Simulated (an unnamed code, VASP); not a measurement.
# LaH3: VASP beside the unnamed code, part 2 of 2

Aim: how closely do two programs agree when they are given the same cell, functional and k mesh? The cell is generated by rule, not measured, and may not be a known phase. The cell is taken from a series of runs on this material, whose earlier steps may have relaxed, scaled, displaced or heated it; both programs get it as it stands.

VASP 6.6.1 and the unnamed code.

So far: The starting structure; the unnamed code: relaxation of cell and atoms, PBE, pair 1; VASP: relaxation of cell and atoms, PBE, pair 1; Differences; the unnamed code: relaxation of cell and atoms, PBE, pair 2.

**6. VASP: relaxation of cell and atoms, PBE, pair 2**

Level of this step: PBE; plane waves and PAW (La, H); invented cell (VASP).

The same cell, functional and mesh now go to VASP, with its own data sets.

INCAR reads:

```
SYSTEM = LaH3
PREC = Accurate
ENCUT = 500
EDIFF = 1E-07
NELM = 200
ISMEAR = 0
SIGMA = 0.01
LREAL = .FALSE.
ALGO = Normal
GGA = PE
NBANDS = 13
LASPH = .TRUE.
LORBIT = 11
LWAVE = .FALSE.
LCHARG = .FALSE.
ISIF = 3
IBRION = 2
NSW = 80
EDIFFG = -0.005
GGA_COMPAT = .FALSE.
NELMIN = 4
EFERMI = MIDGAP
LMAXMIX = 6
KPAR = 2
```

POSCAR reads:

```
LaH3
1.0
    4.5082430000      0.0000000000      0.0000000000
    0.0000000000      4.5082430000      0.0000000000
    0.0000000000      0.0000000000      4.5678650000
La H
1 3
Direct
    0.0000000000      0.0000000000      0.0000000000
    0.0000000000      0.5000000000      0.8854279844
    0.0000000000      0.0000000000      0.5000000000
    0.5000000000      0.0000000000      0.1145720156
```

KPOINTS reads:

```
Automatic mesh
0
Gamma
6 6 6
0 0 0
```

PAW data sets: La and H (PBE family, release 64).

Started as:

```bash
$ mpirun -np 2 vasp_std
```

Numbers of over 12 decimals in the logs are rounded to 6 here.

Output:

```text
[... set-up lines as in an earlier step ...]
 entering main loop
       N       E                     dE             d eps       ncg     rms          rms(c)
DAV:   1     0.133776735417E+03    0.13378E+03   -0.44600E+03  1040   0.105E+03
DAV:   2    -0.407609308002E+01   -0.13785E+03   -0.13160E+03  1576   0.181E+02
DAV:   3    -0.164878477119E+02   -0.12412E+02   -0.12185E+02  1310   0.975E+01
DAV:   4    -0.171575685517E+02   -0.66972E+00   -0.66917E+00  1813   0.184E+01
[...]
DAV:  14    -0.156007120832E+02   -0.11997E-05   -0.46262E-06  1846   0.153E-02    0.155E-03
DAV:  15    -0.156007122851E+02   -0.20198E-06   -0.55043E-07  1664   0.572E-03    0.566E-04
DAV:  16    -0.156007122921E+02   -0.69355E-08   -0.11331E-07  1836   0.225E-03
   1 F= -.15600712E+02 E0= -.15600712E+02  d E =-.156007E+02
[... from here on, the cycles between the ionic steps are left out ...]
   2 F= -.15600894E+02 E0= -.15600894E+02  d E =-.181379E-03
   3 F= -.15600925E+02 E0= -.15600925E+02  d E =-.213042E-03
   4 F= -.15600925E+02 E0= -.15600925E+02  d E =-.213010E-03
   5 F= -.15600932E+02 E0= -.15600932E+02  d E =-.676653E-05
   6 F= -.15600943E+02 E0= -.15600943E+02  d E =-.173423E-04
   7 F= -.15600949E+02 E0= -.15600949E+02  d E =-.658400E-05
   8 F= -.15600968E+02 E0= -.15600968E+02  d E =-.249293E-04
   9 F= -.15600997E+02 E0= -.15600997E+02  d E =-.539207E-04
[...]
reached required accuracy - stopping structural energy minimisation
```

Parts of OUTCAR (step 6):

```text
  Total       -0.0041696     -0.0041696     -0.0041712      0.0000000     -0.0000000      0.0000000
  in kB       -0.0724173     -0.0724173     -0.0724452      0.0000000     -0.0000000      0.0000000
  external PRESSURE =      -0.0724266 kB  Pullay stress =       0.0000000 kB

 POSITION                                       TOTAL-FORCE (eV/Angst)
 -----------------------------------------------------------------------------------
      0.00000     -0.00000      4.56036         0.000000      0.000000      0.000000
      4.49761      2.24881      4.03180        -0.000000      0.000000     -0.003762
      0.00000     -0.00000      2.28018         0.000000      0.000000      0.000000
      2.24881     -0.00000      0.52856         0.000000     -0.000000      0.003762
 -----------------------------------------------------------------------------------
    total drift:                                0.000000      0.000000      0.000000

  FREE ENERGIE OF THE ION-ELECTRON SYSTEM (eV)
  ---------------------------------------------------
  free  energy   TOTEN  =       -15.6009965650 eV

  energy  without entropy=      -15.6009965650  energy(sigma->0) =      -15.60099657

[... 1 part as in an earlier step ...]

[... 3 further parts left out ...]
[key lines of the parts left out:]
E-fermi :   0.9788
```

**7. Differences**

The two programs side by side:

| quantity | unnamed code | VASP | difference |
| --- | --- | --- | --- |
| volume (Å³) | 92.74 | 92.25 | +0.53 % |
| edge a after relaxation, in the typed setting (Å) | 4.506 | 4.498 | +0.19 % |
| edge c after relaxation, in the typed setting (Å) | 4.567 | 4.560 | +0.15 % |

**8. VASP: relaxation of cell and atoms, PBE, pair 3**

The relaxed volume is the usual yardstick between codes: in a stiff, nearly cubic crystal its relative difference is about their pressure difference at one cell divided by the bulk modulus. This pair takes another cell of the material, with 8 atoms against 4 for the pair before.

Edit INCAR of step 6 so:

```diff
@@ -10,3 +10,3 @@
 GGA = PE
-NBANDS = 13
+NBANDS = 22
 LASPH = .TRUE.
```

POSCAR reads:

```
LaH3
1.0
    8.5531200000      0.0000000000      0.0000000000
    0.0000000000      4.5112060000      0.0000000000
    0.0000000000      0.0000000000      4.5806890000
La H
2 6
Direct
    0.7500000000      0.0000000000      0.8369815109
    0.2500000000      0.0000000000      0.1630184891
    0.7500000000      0.0000000000      0.3363461261
    0.2500000000      0.0000000000      0.6636538739
    0.7500000000      0.5000000000      0.7208465801
    0.2500000000      0.5000000000      0.2791534199
    0.5000000000      0.0000000000      1.0000000000
    0.0000000000      0.0000000000      1.0000000000
```

KPOINTS reads:

```
Automatic mesh
0
Gamma
4 6 6
0 0 0
```

Started as:

```bash
$ mpirun -np 2 vasp_std
```

Output:

```text
[banner, memory and clock lines left out]
running    2 mpi-ranks, on    1 nodes
[...]
LDA part: xc-table for (Slater+PW92), standard interpolation
 POSCAR, INCAR and KPOINTS ok, starting setup
[...]
entering main loop
       N       E                     dE             d eps       ncg     rms          rms(c)
DAV:   1     0.308769058315E+03    0.30877E+03   -0.91908E+03  2112   0.130E+03
DAV:   2     0.440659856385E+02   -0.26470E+03   -0.25750E+03  3168   0.270E+02
DAV:   3    -0.290416994204E+02   -0.73108E+02   -0.67715E+02  3074   0.158E+02
DAV:   4    -0.339162842890E+02   -0.48746E+01   -0.48662E+01  3830   0.481E+01
[...]
DAV:  15    -0.313136505908E+02   -0.11514E-06   -0.38271E-07  3112   0.439E-03    0.616E-04
DAV:  16    -0.313136507960E+02   -0.20521E-06   -0.21637E-07  2760   0.419E-03    0.181E-04
DAV:  17    -0.313136508116E+02   -0.15664E-07   -0.28198E-08  2744   0.229E-03
   1 F= -.31313651E+02 E0= -.31313651E+02  d E =-.313137E+02
[...]
2 F= -.31313943E+02 E0= -.31313943E+02  d E =-.292680E-03
 trial-energy change:   -0.000293  1 .order   -0.000292   -0.000424   -0.000159
 step:   1.5807(harm=  1.6031)  dis= 0.00043  next Energy=   -31.313990 (dE=-0.339E-03)
[...]
N       E                     dE             d eps       ncg     rms          rms(c)
DAV:   1    -0.313142899256E+02   -0.34640E-03   -0.10669E-02  3352   0.877E-01    0.847E-02
DAV:   2    -0.313140593637E+02    0.23056E-03   -0.10453E-03  4106   0.361E-01    0.412E-02
DAV:   3    -0.313139886795E+02    0.70684E-04   -0.56047E-04  3432   0.213E-01    0.122E-02
DAV:   4    -0.313139880126E+02    0.66689E-06   -0.54441E-05  4008   0.786E-02    0.625E-03
DAV:   5    -0.313139906626E+02   -0.26500E-05   -0.87931E-06  3544   0.228E-02    0.185E-03
DAV:   6    -0.313139909514E+02   -0.28881E-06   -0.12433E-06  3984   0.841E-03    0.218E-03
DAV:   7    -0.313139917554E+02   -0.80400E-06   -0.20077E-07  2920   0.400E-03    0.914E-04
DAV:   8    -0.313139920260E+02   -0.27060E-06   -0.20052E-07  3048   0.485E-03    0.123E-04
DAV:   9    -0.313139919937E+02    0.32376E-07   -0.10594E-08  2152   0.205E-03
   3 F= -.31313992E+02 E0= -.31313992E+02  d E =-.341182E-03
[...]
reached required accuracy - stopping structural energy minimisation
```

From OUTCAR (step 8):

```text
  Total       -0.0184014     -0.0176300      0.0241121      0.0000000      0.0000000     -0.0000000
  in kB       -0.1675346     -0.1605113      0.2195279      0.0000000      0.0000000     -0.0000000
  external PRESSURE =      -0.0361727 kB  Pullay stress =       0.0000000 kB

 POSITION                                       TOTAL-FORCE (eV/Angst)
 -----------------------------------------------------------------------------------
      6.40587      0.00000      3.82851         0.000000     -0.000000     -0.003142
      2.13529      0.00000      0.74517         0.000000     -0.000000      0.003142
      6.40587      0.00000      1.53835        -0.000000     -0.000000      0.001617
      2.13529      0.00000      3.03533        -0.000000     -0.000000     -0.001617
      6.40587      2.25239      3.29717        -0.000000      0.000000     -0.004983
      2.13529      2.25239      1.27651        -0.000000     -0.000000      0.004983
      4.27058      0.00000      0.00000        -0.000000     -0.000000     -0.000000
      0.00000      0.00000      0.00000        -0.000000     -0.000000     -0.000000
 -----------------------------------------------------------------------------------
    total drift:                                0.000000     -0.000000     -0.000000

  FREE ENERGIE OF THE ION-ELECTRON SYSTEM (eV)
  ---------------------------------------------------
  free  energy   TOTEN  =       -31.3139919937 eV

  energy  without entropy=      -31.3139919937  energy(sigma->0) =      -31.31399199

[... 1 part as in an earlier step ...]

[... 3 further parts left out ...]
[key lines of the parts left out:]
E-fermi :   1.2909
```

**9. The unnamed code: relaxation of cell and atoms, PBE, pair 3**

The same cell, functional and mesh now go to the unnamed code, which takes its cutoff from its data sets.

The cell is taken from a series of runs on this material, whose earlier steps may have relaxed, scaled, displaced or heated it; both programs get it as it stands.

input.yaml reads:

```yaml
crystal:
  lattice:
    - [8.5531195745, 0.0, 0.0]
    - [0.0, 4.511205993, 0.0]
    - [0.0, 0.0, 4.5806890452]
  atoms:
    - { symbol: La, position: [0.75, 0.0, 0.8369815072] }
    - { symbol: La, position: [0.25, 0.0, 0.1630184928] }
    - { symbol: H, position: [0.75, 0.0, 0.3363461231] }
    - { symbol: H, position: [0.25, 0.0, 0.6636538769] }
    - { symbol: H, position: [0.75, 0.5, 0.7208466074] }
    - { symbol: H, position: [0.25, 0.5, 0.2791533926] }
    - { symbol: H, position: [0.5, 0.0, 0.0] }
    - { symbol: H, position: [0.0, 0.0, 0.0] }
kpoints:
  mp_grid: { grid: [4, 6, 6] }
hamiltonian:
  xc: pbe
scf:
  occupations: { method: fixed }
output:
  forces: true
  stress: true
  eigenvalues: true
relax:
  adjacent_minimum: "off"
  f_tol: 0.001
  max_steps: 60
  cell: { stress_tol: 0.01 }
```

Started as:

```bash
$ dft run input.yaml --threads 4 --pin off --max-ram 7168MiB --backend cpu --events-out ev --progress --plain --runs-dir out
```

Output:

```text
[...]
Crystal: 8 atoms, lattice volume = 176.745 Å³
Basis set: ecut = 420 eV, 3465 PW (Γ), exchange–correlation on 120×64×64 points (8 copies of the dense FFT grid, shifted against one another)
Bands: 22, of which v1, the nominal top of the filled ones, is band 14 counted from 1 (13 counted from 0)
Symmetry: 8 space group operations
[...]
k-points: 48 of 144
[...]
- [0.0, 4.511205993, 0.0]
    - [0.0, 0.0, 4.5806890452]
  atoms:
    - { symbol: La, position: [0.75, 0.0, 0.8369815072] }
    - { symbol: La, position: [0.25, 0.0, 0.1630184928] }
    - { symbol: H, position: [0.75, 0.0, 0.3363461231] }
    - { symbol: H, position: [0.25, 0.0, 0.6636538769] }
    - { symbol: H, position: [0.75, 0.5, 0.720847] }
    - { symbol: H, position: [0.25, 0.5, 0.2791533926] }
    - { symbol: H, position: [0.5, 0.0, 0.0] }
    - { symbol: H, position: [0.0, 0.0, 0.0] }
[key lines of the parts left out:]
SCF converged after 6 iterations
Free energy (F): -12596.621173 eV
Fermi energy:    1.821677 eV
P = ⅓ Tr σ = -0.0000 GPa (-0.000 kbar)
```

Wall time 5.9 s (4 threads of Arm Neoverse V2, shared host); peak memory 0.56 GiB.

**10. Comparison**

The two programs side by side:

| quantity | unnamed code | VASP | difference |
| --- | --- | --- | --- |
| volume (Å³) | 176.75 | 175.98 | +0.44 % |
| edge a after relaxation, in the typed setting (Å) | 8.553 | 8.541 | +0.14 % |
| edge b after relaxation, in the typed setting (Å) | 4.511 | 4.505 | +0.14 % |
| edge c after relaxation, in the typed setting (Å) | 4.581 | 4.574 | +0.15 % |

**11. What came out**

```yaml
difference_in_volume_relaxation_of_cell_and_atoms_pbe_pair_1: 0.53 %
difference_in_volume_relaxation_of_cell_and_atoms_pbe_pair_2: 0.53 %
difference_in_volume_relaxation_of_cell_and_atoms_pbe_pair_3: 0.44 %
```

In words: The difference in volume is 0.53 % (relaxation of cell and atoms, PBE, pair 2), within the 1.2 % picked in this series as the mark of a large difference, as far as the stopping tolerances let one tell. 3 further pairs of this series are not shown here. Such differences can come from data sets, numerical settings and the points named under the comparisons, not from the functional's error against experiment.

[Lines on the potential files, build, host, timing and source positions are cut from VASP's logs without a mark.]

[Logs are printed without paths, hosts, clocks, repeated set-up lines and the standing remarks that a program may print on its own settings, such as how far it seeks lower states.]

[Hosts, paths, dates, database ids (printed as entryN), source tags and the programs' standing remarks are cut or masked in the printed files.]

[VASP runs that did not converge can be left out without a line of their own.]
